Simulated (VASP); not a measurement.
# Si (P1) in VASP: notebook

The runs below take Si through single point, with PBEsol.

Everything below comes from runs of VASP 6.6.1. Logs are shortened: lines on timing, memory, paths and dates and some standing lists are left out, and cuts for length are marked.

## Step 1: The cell of the first run

The typed cell holds 16 atoms: a = 8.045 Å, b = 8.045 Å, c = 8.045 Å, α = 60.00°, β = 60.00°, γ = 60.00°.

## Step 2: Single point, PBEsol

INCAR

```
SYSTEM = Si
  PREC = Accurate
  ENCUT = 520
  EDIFF = 1E-6
  ISMEAR = -1
  SIGMA = 0.3
  LREAL = Auto
  LASPH = .True.
  NELM = 100
  ALGO = Normal
  ISIF = 2
  LWAVE = .False.
  LCHARG = .False.
  GGA = PS
  NBANDS = 46
```

KPOINTS

```
regular mesh
0
Gamma
  2 2 2
  0 0 0
```

POSCAR

```
Si
1.0
    0.0000000000      5.6889540000      5.6889540000
    5.6889540000      0.0000000000      5.6889540000
    5.6889540000      5.6889540000      0.0000000000
Si
16
Direct
   -0.0396909520      0.0066796110      0.0176482355
    0.1508449532      0.1561534862      0.0396470072
    0.0057743480      0.1224038725      0.4148302131
    0.1589132203      0.0900253368      0.6641554845
   -0.0749874230      0.4577467141      0.1340140912
    0.1387513416      0.6967449552     -0.0362544679
   -0.0166199270      0.5653323968      0.3743658325
    0.1461868034      0.4881828892      0.6138650444
    0.4934386884      0.0014326008      0.0087098613
    0.5185926974      0.1317729059      0.2157250700
    0.5746135406     -0.0741173158      0.5645589681
    0.6824716811      0.1528136807      0.6289293251
    0.4487731840      0.5133017423      0.0439184427
    0.5765383232      0.6246315228      0.1955016687
    0.4408543293      0.5043809460      0.5440718979
    0.5518149734      0.6236383701      0.6604992763
```

Potentials or basis: VASP PAW PBE potentials, release 64 (Si).

The run is started by

```console
> cat potpaw_PBE.64/Si/POTCAR > POTCAR
> mpirun -np 1 vasp_std > vasp.out
```

OUTCAR:

```text
SYSTEM = Si
   PREC = Accurate
   ENCUT = 520
   EDIFF = 1E-6
   ISMEAR = -1
   LREAL = Auto
   LASPH = .True.
   NELM = 100
   ISIF = 2
   GGA = PS

 ion  position               nearest neighbor table
   1  0.960  0.007  0.018-   6 2.31   4 2.39   2 2.48  10 2.92
   2  0.151  0.156  0.040-   9 2.32   5 2.41   1 2.48   3 2.55   8 3.12
   3  0.006  0.122  0.415-  12 2.26   5 2.53   2 2.55   4 2.69
   4  0.159  0.090  0.664-   1 2.39   3 2.69  11 2.74   6 2.89   8 2.98
   5  0.925  0.458  0.134-  14 2.33   2 2.41   3 2.53   6 2.62   7 2.77
   6  0.139  0.697  0.964-   1 2.31  13 2.41   5 2.62   7 2.70   4 2.89  16 2.95
   7  0.983  0.565  0.374-   8 2.52   6 2.70   5 2.77  16 3.01
   8  0.146  0.488  0.614-  15 2.20   7 2.52   4 2.98   2 3.12
   9  0.493  0.001  0.009-   2 2.32  10 2.49  14 2.51  12 2.57
  10  0.519  0.132  0.216-   9 2.49  13 2.54  11 2.59   1 2.92
  11  0.575  0.926  0.565-  16 2.23  10 2.59  12 2.71   4 2.74
  12  0.682  0.153  0.629-   3 2.26  15 2.48   9 2.57  11 2.71
  13  0.449  0.513  0.044-   6 2.41  16 2.54  10 2.54  14 2.57
  14  0.577  0.625  0.196-  15 2.30   5 2.33   9 2.51  13 2.57
  15  0.441  0.504  0.544-   8 2.20  16 2.28  14 2.30  12 2.48
  16  0.552  0.624  0.660-  11 2.23  15 2.28  13 2.54   6 2.95   7 3.01

  LATTYP: Found a face centered cubic cell.
 ALAT       =    11.3779080000

  Lattice vectors:

 A1 = (   0.0000000000,   5.6889540000,   5.6889540000)
 A2 = (   5.6889540000,   0.0000000000,   5.6889540000)
 A3 = (   5.6889540000,   5.6889540000,   0.0000000000)

Analysis of symmetry for initial positions (statically):
=====================================================================
 Subroutine PRICEL returns:
 Original cell was already a primitive cell.

 Routine SETGRP: Setting up the symmetry group for a
 face centered cubic supercell.

 Subroutine GETGRP returns: Found  1 space group operations
 (whereof  1 operations were pure point group operations)
 out of a pool of 48 trial point group operations.

The static configuration has the point symmetry C_1 .

Analysis of symmetry for dynamics (positions and initial velocities):
=====================================================================
 Subroutine PRICEL returns:
 Original cell was already a primitive cell.

 Routine SETGRP: Setting up the symmetry group for a
 face centered cubic supercell.

 Subroutine GETGRP returns: Found  1 space group operations
 (whereof  1 operations were pure point group operations)
 out of a pool of 48 trial point group operations.

The dynamic configuration has the point symmetry C_1 .

 Subroutine INISYM returns: Found  1 space group operations
 (whereof  1 operations are pure point group operations),
 and found     1 'primitive' translations

----------------------------------------------------------------------------------------

                                     Primitive cell

  volume of cell :     368.2369

  direct lattice vectors                    reciprocal lattice vectors
     0.000000000  5.688954000  5.688954000    -0.087889619  0.087889619  0.087889619
     5.688954000  0.000000000  5.688954000     0.087889619 -0.087889619  0.087889619
     5.688954000  5.688954000  0.000000000     0.087889619  0.087889619 -0.087889619

  length of vectors
     8.045395903  8.045395903  8.045395903     0.152229286  0.152229286  0.152229286

  position of ions in fractional coordinates (direct lattice)
     0.960309048  0.006679611  0.017648235
     0.150844953  0.156153486  0.039647007
     0.005774348  0.122403873  0.414830213
     0.158913220  0.090025337  0.664155485
     0.925012577  0.457746714  0.134014091
     0.138751342  0.696744955  0.963745532
[... 8 lines left out ...]
     0.440854329  0.504380946  0.544071898
     0.551814973  0.623638370  0.660499276

  ion indices of the primitive-cell ions
   primitive index   ion index
                 1           1
                 2           2
                 3           3
                 4           4
                 5           5
                 6           6
[... 8 lines left out ...]
                15          15
                16          16

----------------------------------------------------------------------------------------

 KPOINTS: regular mesh

Automatic generation of k-mesh.
 Grid dimensions read from file:
 generate k-points for:    2    2    2

 Generating k-lattice:

  Cartesian coordinates                     Fractional coordinates (reciprocal lattice)
    -0.043944810  0.043944810  0.043944810     0.500000000  0.000000000  0.000000000
     0.043944810 -0.043944810  0.043944810     0.000000000  0.500000000  0.000000000
     0.043944810  0.043944810 -0.043944810     0.000000000  0.000000000  0.500000000

  Length of vectors
     0.076114643  0.076114643  0.076114643

  Shift w.r.t. Gamma in fractional coordinates (k-lattice)
     0.000000000  0.000000000  0.000000000

 Subroutine IBZKPT returns following result:
 ===========================================

 Found      8 irreducible k-points:

 Following reciprocal coordinates:
            Coordinates               Weight
  0.000000  0.000000  0.000000      1.000000
  0.500000  0.000000  0.000000      1.000000
  0.000000  0.500000  0.000000      1.000000
  0.000000  0.000000  0.500000      1.000000
  0.500000  0.500000  0.500000      1.000000
  0.500000  0.500000  0.000000      1.000000
  0.000000  0.500000  0.500000      1.000000
  0.500000  0.000000  0.500000      1.000000
   k-points           NKPTS =      8   k-points in BZ     NKDIM =      8   number of bands    NBANDS=     46
   number of dos      NEDOS =    301   number of ions     NIONS =     16
   total plane-waves  NPLWV = 216000
   dimension x,y,z NGX =    60 NGY =   60 NGZ =   60
   dimension x,y,z NGXF=   120 NGYF=  120 NGZF=  120
   ions per type =              16
   NGX,Y,Z   is equivalent  to a cutoff of  12.40, 12.40, 12.40 a.u.
   NGXF,Y,Z  is equivalent  to a cutoff of  24.80, 24.80, 24.80 a.u.
 SYSTEM =  Si
   PREC   = accura    normal or accurate (medium, high low for compatibility)
   ISTART =      0    job   : 0-new  1-cont  2-samecut
   ICHARG =      2    charge: 1-file 2-atom 10-const
   ISPIN  =      1    spin polarized calculation?
   LNONCOLLINEAR =      F non collinear calculations
   LSORBIT =      F    spin-orbit coupling
   LASPH  =      T    aspherical Exc in radial PAW
   ENCUT  =  520.0 eV  38.22 Ry    6.18 a.u.  14.96 14.96 14.96*2*pi/ulx,y,z
   NELM   =    100;   NELMIN=  2; NELMDL= -5     # of ELM steps
   EDIFF  = 0.1E-05   stopping-criterion for ELM
   LREAL  =      T    real-space projection
   EDIFFG = 0.1E-04   stopping-criterion for IOM
   NSW    =      0    number of steps for IOM
   IBRION =     -1    ionic relax: 0-MD 1-quasi-New 2-CG
   NFREE  =      0    steps in history (QN), initial steepest desc. (CG)
   ISIF   =      2    stress and relaxation
   ISYM   =      2    0-nonsym 1-usesym 2-fastsym
   POTIM  = 0.5000    time-step for ionic-motion
   TEBEG  =    0.0;   TEEND  =   0.0 temperature during run
   PSTRESS=    0.0 pullay stress
   NELECT =      64.0000    total number of electrons
   NUPDOWN=      -1.0000    fix difference up-down
   EMIN   =  10.00;   EMAX   =-10.00  energy-range for DOS
   EFERMI =   0.00;   METHOD = LEGACY
   ISMEAR =    -1;   SIGMA  =   0.30  broadening in eV -4-tet -1-fermi 0-gaus
   EFERMI_NEDOS =   21; number of points for ismear=-14 and -15
   IALGO  =     38    algorithm
   IMIX   =      4    mixing-type and parameters
     AMIX     =   0.40;   BMIX     =  1.00
     AMIX_MAG =   1.60;   BMIX_MAG =  1.00
  volume/ion in A,a.u.               =      23.01       155.31
  Fermi-wavevector in a.u.,A,eV,Ry     =   0.913606  1.726465 11.356462  0.834676
  Thomas-Fermi vector in A             =   2.038137
   LORBIT       =      0    0 simple, 1 ext, 2 COOP (PROOUT), +10 PAW based schemes
   GGA     = PS    functional components
   LHFCALC =     F    Hartree Fock is set to
   AEXX    =    0.0000 exact exchange contribution
   IVDW    =     0    specifies the selected vdW correction
   LEPSILON=     F    determine dielectric tensor
   LRPA    =     F    only Hartree local field effects (RPA)
 non-spin polarized calculation
  energy-cutoff  :      520.00
  volume of cell :      368.24
 maximum number of plane-waves:      9922
 NGX is ok and might be reduce to    60
   NGX = 29   NGY = 29   NGZ = 29

 number of electron      64.0000000 magnetization

 Free energy of the ion-electron system (eV)
  ---------------------------------------------------
  ext. energy  EPLUGINS =         0.00000000
  ---------------------------------------------------
  free energy    TOTEN  =       -82.59367492 eV

  energy without entropy =      -80.53356787  energy(sigma->0) =      -81.56362139

 E-fermi :   4.6479     XC(G=0):  -9.0886

 val. band max:        4.6082285287   @ k =   0.5000   0.5000   0.0000
 cond. band min:       4.7111692244   @ k =   0.0000   0.5000   0.0000
 fundamental gap:      0.1029406956
 Fermi energy:         4.6479309440

 k-point     1 :       0.0000    0.0000    0.0000
  band No.  band energies     occupation
      1      -6.9733      2.00000
      2      -5.2428      2.00000
      3      -5.1715      2.00000
      4      -4.5579      2.00000
      5      -4.2733      2.00000
      6      -4.0445      2.00000
[... 36 lines left out ...]
     43       6.6160      0.00283
     44       6.7444      0.00184

 k-point     2 :       0.5000    0.0000    0.0000
  band No.  band energies     occupation
      1      -6.4221      2.00000
      2      -6.2619      2.00000
      3      -4.9248      2.00000
      4      -4.6922      2.00000
      5      -4.2649      2.00000
      6      -4.2321      2.00000
[... 36 lines left out ...]
     43       7.3173      0.00027
     44       7.5798      0.00011

 k-point     3 :       0.0000    0.5000    0.0000
  band No.  band energies     occupation
      1      -6.4941      2.00000
      2      -6.1501      2.00000
      3      -5.0200      2.00000
      4      -4.6874      2.00000
      5      -4.4472      2.00000
      6      -4.1980      2.00000
[... 36 lines left out ...]
     43       7.3979      0.00021
     44       7.5011      0.00015

 k-point     4 :       0.0000    0.0000    0.5000
  band No.  band energies     occupation
      1      -6.4067      2.00000
      2      -6.2245      2.00000
      3      -4.9824      2.00000
      4      -4.7072      2.00000
      5      -4.5476      2.00000
      6      -4.4362      2.00000
[... 36 lines left out ...]
     43       7.3397      0.00025
     44       7.4727      0.00016

 k-point     5 :       0.5000    0.5000    0.5000
  band No.  band energies     occupation
      1      -6.5068      2.00000
      2      -6.0976      2.00000
      3      -5.1570      2.00000
      4      -4.6582      2.00000
      5      -4.2748      2.00000
      6      -4.2124      2.00000
[... 36 lines left out ...]
     43       7.4213      0.00019
     44       7.5613      0.00012

 k-point     6 :       0.5000    0.5000    0.0000
  band No.  band energies     occupation
      1      -6.2921      2.00000
      2      -5.9182      2.00000
      3      -5.5923      2.00000
      4      -5.1859      2.00000
      5      -4.7205      2.00000
      6      -4.1121      2.00000
[... 36 lines left out ...]
     43       7.5258      0.00014
     44       7.9244      0.00004

 k-point     7 :       0.0000    0.5000    0.5000
  band No.  band energies     occupation
      1      -6.2606      2.00000
      2      -5.9504      2.00000
      3      -5.7388      2.00000
      4      -4.9014      2.00000
      5      -4.5954      2.00000
      6      -4.4512      2.00000
[... 36 lines left out ...]
     43       7.6615      0.00009
     44       7.8385      0.00005

 k-point     8 :       0.5000    0.0000    0.5000
  band No.  band energies     occupation
      1      -6.4710      2.00000
      2      -5.6190      2.00000
      3      -5.5249      2.00000
      4      -5.1050      2.00000
      5      -4.8599      2.00000
      6      -4.3549      2.00000
[... 36 lines left out ...]
     43       7.7123      0.00007
     44       7.9672      0.00003
 [bands above 44 left out]

------------------------ aborting loop because EDIFF is reached ----------------------------------------

  FORCE on cell =-STRESS in cart. coord.  units (eV):
  Direction    XX          YY          ZZ          XY          YZ          ZX
  --------------------------------------------------------------------------------------
  -------------------------------------------------------------------------------------
  Total      -13.0624715    -18.1078134    -14.0312347     -3.1404473      2.2223728     -1.8775306
  in kB      -56.8340593    -78.7860505    -61.0490922    -13.6639050      9.6694157     -8.1690273
  external PRESSURE =     -65.5564007 kB  Pullay stress =       0.0000000 kB

 VOLUME and BASIS-vectors are now :
 -----------------------------------------------------------------------------
  energy-cutoff  :      520.00
  volume of cell :      368.24
      direct lattice vectors                 reciprocal lattice vectors
     0.000000000  5.688954000  5.688954000    -0.087889619  0.087889619  0.087889619
     5.688954000  0.000000000  5.688954000     0.087889619 -0.087889619  0.087889619
     5.688954000  5.688954000  0.000000000     0.087889619  0.087889619 -0.087889619

 POSITION                                       TOTAL-FORCE (eV/Angst)
 -----------------------------------------------------------------------------------
      0.13840      5.56355      5.50115         1.125439     -0.279684     -0.099917
      1.11390      1.08370      1.74650         0.189298     -0.753844     -0.885013
      3.05630      2.39280      0.72920        -0.175537      0.903589      1.486978
      4.29050      4.68240      1.41620        -0.213380     -0.366428      0.946586
      3.36650      6.02475      7.86645        -0.123200      0.972367      1.206295
      9.44645      6.27205      4.75310        -0.351877      0.495521     -0.828501
[... 8 lines left out ...]
      5.96460      5.60320      5.37740        -0.965927      1.078094      0.455256
      7.30540      6.89680      6.68710         0.118877      1.495978     -0.424574
 -----------------------------------------------------------------------------------
    total drift:                                0.001538      0.000715      0.003942

  FREE ENERGIE OF THE ION-ELECTRON SYSTEM (eV)
  ---------------------------------------------------
  free  energy   TOTEN  =       -82.5936749153 eV

  energy  without entropy=      -80.5335678729  energy(sigma->0) =      -81.56362139
```

Run time: 3.3 min. Hardware: 1 thread of Intel Xeon Platinum 8488C (Sapphire Rapids), shared host; peak memory 0.47 GiB.

Results:

* Free energy: -82.5937 eV
* Pressure: -6.6 GPa
* Largest force: 2.627 eV/Å
* Band gap on the k mesh: zero (filled and empty bands overlap)

Forces on the atoms (eV/Å):
```
Si   1.125 -0.280 -0.100
Si   0.189 -0.754 -0.885
Si  -0.176  0.904  1.487
Si  -0.213 -0.366  0.947
Si  -0.123  0.972  1.206
Si  -0.352  0.496 -0.829
Si   0.205  0.122 -0.346
Si  -0.114 -1.030 -2.414
Si   0.014  0.966  0.696
Si  -0.551  0.241  0.751
Si   1.133 -1.828  1.367
Si   0.695 -0.756 -2.008
Si  -0.409  0.561 -0.207
Si  -0.577 -1.823  0.303
Si  -0.966  1.078  0.455
Si   0.119  1.496 -0.425
```

Caveat: the k points lie up to 0.48 Å⁻¹ apart; the PAW data sets were made with another functional, which shifts forces and pressure a little.

[end of part 1 of 2]
